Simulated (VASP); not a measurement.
# TiGa2 (Fm-3m) in VASP: single point with r2SCAN

Aim: the single point of TiGa2 with r2SCAN.

Program: VASP 6.6.1. These are calculated values, not measurements. Logs are shortened: lines on timing, memory, paths and dates and some standing lists are left out, and cuts for length are marked.

## (1) The cell of the first run

Symmetry: Fm-3m, No. 225, cubic system. Conventional cell: a = 5.990 Å, b = 5.990 Å, c = 5.990 Å, α = 90.00°, β = 90.00°, γ = 90.00°. Within 3.4 Å of Ti (site symmetry m-3m) lie 8 Ga at 2.59 Å. Within 3.4 Å of Ga (site symmetry -43m) lie 4 Ti at 2.59 Å and 6 Ga at 2.99 Å.

## (2) Single point, r2SCAN

Input file POSCAR:

```
TiGa2
1.0
    0.0000000000      2.9949250000      2.9949250000
    2.9949250000      0.0000000000      2.9949250000
    2.9949250000      2.9949250000      0.0000000000
Ti Ga
1 2
Direct
    0.0000000000      0.0000000000      0.0000000000
    0.2500000000      0.2500000000      0.2500000000
    0.7500000000      0.7500000000      0.7500000000
```

Input file INCAR.step1:

```
SYSTEM = TiGa2
  PREC = Accurate
  ENCUT = 550
  ISMEAR = -1
  SIGMA = 0.0502
  LREAL = .False.
  LASPH = .True.
  NELM = 120
  NBANDS = 26
  GGA = PE
  ALGO = Normal
  EDIFF = 1E-5
  LWAVE = .True.
  LCHARG = .False.
  GGA_COMPAT = .False.
```

Input file INCAR.step2:

```
SYSTEM = TiGa2
  PREC = Accurate
  ENCUT = 550
  EDIFF = 1E-6
  ISMEAR = -1
  SIGMA = 0.0502
  LREAL = .False.
  LASPH = .True.
  NELM = 120
  ALGO = Normal
  ISIF = 2
  LWAVE = .False.
  LCHARG = .True.
  METAGGA = R2SCAN
  LMIXTAU = .True.
  LELF = .True.
  LVHAR = .True.
  NBANDS = 26
  ISTART = 1
  GGA_COMPAT = .False.
```

Input file KPOINTS:

```
regular mesh
0
Gamma
  10 10 10
  0 0 0
```

Potentials or basis: VASP PAW PBE potentials, release 64 (Ti_sv, Ga_d).

Started as:

```console
> cat potpaw_PBE.64/Ti_sv/POTCAR potpaw_PBE.64/Ga_d/POTCAR > POTCAR
> cp INCAR.step1 INCAR
> mpirun -np 1 vasp_std > vasp.out
> cp INCAR.step2 INCAR
> mpirun -np 1 vasp_std > vasp.out
```

OUTCAR:

```text
SYSTEM = TiGa2
   PREC = Accurate
   ENCUT = 550
   EDIFF = 1E-6
   ISMEAR = -1
   LREAL = .False.
   LASPH = .True.
   NELM = 120
   ISIF = 2
   METAGGA = R2SCAN
   ISTART = 1

 ion  position               nearest neighbor table
   1  0.000  0.000  0.000-   3 2.59   3 2.59   3 2.59   2 2.59   3 2.59   2 2.59   2 2.59   2 2.59

   2  0.250  0.250  0.250-   1 2.59   1 2.59   1 2.59   1 2.59
   3  0.750  0.750  0.750-   1 2.59   1 2.59   1 2.59   1 2.59

  LATTYP: Found a face centered cubic cell.
 ALAT       =     5.9898500000

  Lattice vectors:

 A1 = (   0.0000000000,   2.9949250000,   2.9949250000)
 A2 = (   2.9949250000,   0.0000000000,   2.9949250000)
 A3 = (   2.9949250000,   2.9949250000,   0.0000000000)

Analysis of symmetry for initial positions (statically):
=====================================================================
 Subroutine PRICEL returns:
 Original cell was already a primitive cell.

 Routine SETGRP: Setting up the symmetry group for a
 face centered cubic supercell.

 Subroutine GETGRP returns: Found 48 space group operations
 (whereof 48 operations were pure point group operations)
 out of a pool of 48 trial point group operations.

The static configuration has the point symmetry O_h .

Analysis of symmetry for dynamics (positions and initial velocities):
=====================================================================
 Subroutine PRICEL returns:
 Original cell was already a primitive cell.

 Routine SETGRP: Setting up the symmetry group for a
 face centered cubic supercell.

 Subroutine GETGRP returns: Found 48 space group operations
 (whereof 48 operations were pure point group operations)
 out of a pool of 48 trial point group operations.

The dynamic configuration has the point symmetry O_h .

 Subroutine INISYM returns: Found 48 space group operations
 (whereof 48 operations are pure point group operations),
 and found     1 'primitive' translations

----------------------------------------------------------------------------------------

                                     Primitive cell

  volume of cell :      53.7264

  direct lattice vectors                    reciprocal lattice vectors
[... 82 lines left out ...]
   ICHARG =      0    charge: 1-file 2-atom 10-const
   ISPIN  =      1    spin polarized calculation?
   LNONCOLLINEAR =      F non collinear calculations
   LSORBIT =      F    spin-orbit coupling
   LASPH  =      T    aspherical Exc in radial PAW
   ENCUT  =  550.0 eV  40.42 Ry    6.36 a.u.   8.10  8.10  8.10*2*pi/ulx,y,z
   NELM   =    120;   NELMIN=  2; NELMDL=  0     # of ELM steps
   EDIFF  = 0.1E-05   stopping-criterion for ELM
   LREAL  =      F    real-space projection
   EDIFFG = 0.1E-04   stopping-criterion for IOM
   NSW    =      0    number of steps for IOM
   IBRION =     -1    ionic relax: 0-MD 1-quasi-New 2-CG
   NFREE  =      0    steps in history (QN), initial steepest desc. (CG)
   ISIF   =      2    stress and relaxation
   ISYM   =      2    0-nonsym 1-usesym 2-fastsym
   POTIM  = 0.5000    time-step for ionic-motion
   TEBEG  =    0.0;   TEEND  =   0.0 temperature during run
   PSTRESS=    0.0 pullay stress
   NELECT =      38.0000    total number of electrons
   NUPDOWN=      -1.0000    fix difference up-down
   EMIN   =  10.00;   EMAX   =-10.00  energy-range for DOS
   EFERMI =   0.00;   METHOD = LEGACY
   ISMEAR =    -1;   SIGMA  =   0.05  broadening in eV -4-tet -1-fermi 0-gaus
   EFERMI_NEDOS =   21; number of points for ismear=-14 and -15
   IALGO  =     38    algorithm
   IMIX   =      4    mixing-type and parameters
     AMIX     =   0.40;   BMIX     =  1.00
     AMIX_MAG =   1.60;   BMIX_MAG =  1.00
  volume/ion in A,a.u.               =      17.91       120.85
  Fermi-wavevector in a.u.,A,eV,Ry     =   1.458613  2.756379 28.947101  2.127552
  Thomas-Fermi vector in A             =   2.575277
   LORBIT       =      0    0 simple, 1 ext, 2 COOP (PROOUT), +10 PAW based schemes
   METAGGA = R2SCAN    functional components
   LHFCALC =     F    Hartree Fock is set to
   AEXX    =    0.0000 exact exchange contribution
   IVDW    =     0    specifies the selected vdW correction
   LEPSILON=     F    determine dielectric tensor
   LRPA    =     F    only Hartree local field effects (RPA)
 non-spin polarized calculation
  energy-cutoff  :      550.00
  volume of cell :       53.73
 maximum number of plane-waves:      1596
   NGX = 17   NGY = 17   NGZ = 17

 number of electron      38.0000024 magnetization

 Free energy of the ion-electron system (eV)
  ---------------------------------------------------
  ext. energy  EPLUGINS =         0.00000000
  ---------------------------------------------------
  free energy    TOTEN  =       -35.74206340 eV

  energy without entropy =      -35.72764571  energy(sigma->0) =      -35.73485455

 E-fermi :   6.3447     XC(G=0): -12.1219

 val. band max:        6.3290759683   @ k =  -0.3000   0.4000   0.2000
 cond. band min:       6.3464799946   @ k =  -0.4000   0.1000   0.0000
 fundamental gap:      0.0174040263
 Fermi energy:         6.3447021908

 k-point     1 :       0.0000    0.0000    0.0000
  band No.  band energies     occupation
      1     -53.1341      2.00000
      2     -28.4015      2.00000
      3     -28.4015      2.00000
      4     -28.4015      2.00000
      5      -8.9738      2.00000
      6      -8.9738      2.00000
[... 685 lines left out ...]
     25      12.4424      0.00000
     26      14.9687      0.00000

 [... further k-points ...]

------------------------ aborting loop because EDIFF is reached ----------------------------------------

  FORCE on cell =-STRESS in cart. coord.  units (eV):
  Direction    XX          YY          ZZ          XY          YZ          ZX
  --------------------------------------------------------------------------------------
  -------------------------------------------------------------------------------------
  Total        1.5244800      1.5244800      1.5244800      0.0000000     -0.0000000      0.0000000
  in kB       45.4615733     45.4615733     45.4615733      0.0000000     -0.0000000      0.0000000
  external PRESSURE =      45.4615733 kB  Pullay stress =       0.0000000 kB

 VOLUME and BASIS-vectors are now :
 -----------------------------------------------------------------------------
  energy-cutoff  :      550.00
  volume of cell :       53.73
      direct lattice vectors                 reciprocal lattice vectors
     0.000000000  2.994925000  2.994925000    -0.166949089  0.166949089  0.166949089
     2.994925000  0.000000000  2.994925000     0.166949089 -0.166949089  0.166949089
     2.994925000  2.994925000  0.000000000     0.166949089  0.166949089 -0.166949089

 POSITION                                       TOTAL-FORCE (eV/Angst)
 -----------------------------------------------------------------------------------
      0.00000      0.00000      0.00000         0.000000      0.000000      0.000000
      1.49746      1.49746      1.49746        -0.000000     -0.000000     -0.000000
      4.49239      4.49239      4.49239         0.000000      0.000000      0.000000
 -----------------------------------------------------------------------------------
    total drift:                                0.000000     -0.000000      0.000000

  FREE ENERGIE OF THE ION-ELECTRON SYSTEM (eV)
  ---------------------------------------------------
  free  energy   TOTEN  =       -35.7420634021 eV

  energy  without entropy=      -35.7276457059  energy(sigma->0) =      -35.73485455
```

OUTCAR.step1:

```text
SYSTEM = TiGa2
   PREC = Accurate
   ENCUT = 550
   ISMEAR = -1
   LREAL = .False.
   LASPH = .True.
[... 920 lines left out ...]
      0.00000      0.00000      0.00000        -0.000000     -0.000000     -0.000000
      1.49746      1.49746      1.49746         0.000000      0.000000      0.000000
      4.49239      4.49239      4.49239        -0.000000     -0.000000     -0.000000
 -----------------------------------------------------------------------------------
    total drift:                                0.000000     -0.000000      0.000000

  FREE ENERGIE OF THE ION-ELECTRON SYSTEM (eV)
  ---------------------------------------------------
  free  energy   TOTEN  =       -13.4623600964 eV

  energy  without entropy=      -13.4458320837  energy(sigma->0) =      -13.45409609
```

Run time: 3.3 min. Hardware: 1 thread of Intel Xeon 8481C, shared host; peak memory 0.23 GiB.

Results:

| Property | Result |
| --- | --- |
| Free energy | -35.7421 eV |
| Pressure | 4.5 GPa |
| Band gap on the k mesh | zero (bands 19 and 20 overlap by 1.15 eV) |

Caveat: the cell stands under pressure; the PAW data sets were made with another functional, which shifts forces and pressure a little.
